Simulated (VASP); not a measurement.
Method: PBEsol GGA, VASP's PBE PAW potentials (set 64) (plane waves; VASP).

VASP input:

### KPOINTS
```
Automatic mesh
0
Gamma
14 14 14
0 0 0
```

**INCAR**
```
! general
SYSTEM  = NbC
PREC    = Accurate
ENCUT   = 620
LREAL   = .FALSE.
LASPH   = .TRUE.

! electronic loop
EDIFF   = 1E-6
NELM    = 100
ALGO    = Normal
LMAXMIX = 4

! smearing
ISMEAR  = 1
SIGMA   = 0.1

! functional
GGA     = PS

! ions
IBRION  = 2
NSW     = 40
ISIF    = 3
EDIFFG  = -0.02
PSTRESS = 300

! output
LWAVE   = .FALSE.
LCHARG  = .FALSE.
```

### POSCAR
```
NbC
1
   -0.0000000000     2.1656911164     2.1656911164
    2.1656911164     0.0000000000     2.1656911164
    2.1656911164     2.1656911164     0.0000000000
Nb C
1 1
Direct
  0.0000000000   1.0000000000   1.0000000000
  0.5000000000   0.5000000000   0.5000000000
```

POTCAR, in this order: Nb_sv C (PBE.64 set). Program: vasp_std.

Question: What will the output report for the number of irreducible k-points (NKPTS), largest plane-wave count, number of space-group operations, FFT grid (NGX, NGY, NGZ)?

Answer: 
| Property | Result |
|---|---|
| number of irreducible k-points (NKPTS) | 104 |
| largest plane-wave count | 725 |
| number of space-group operations | 48 |
| FFT grid (NGX, NGY, NGZ) | 28 × 28 × 28 |

The compound is NbC in the rock salt structure. It was relaxed first under an external pressure of 30 GPa. The electron count is odd and the run is not spin-polarised, which forces a metal.
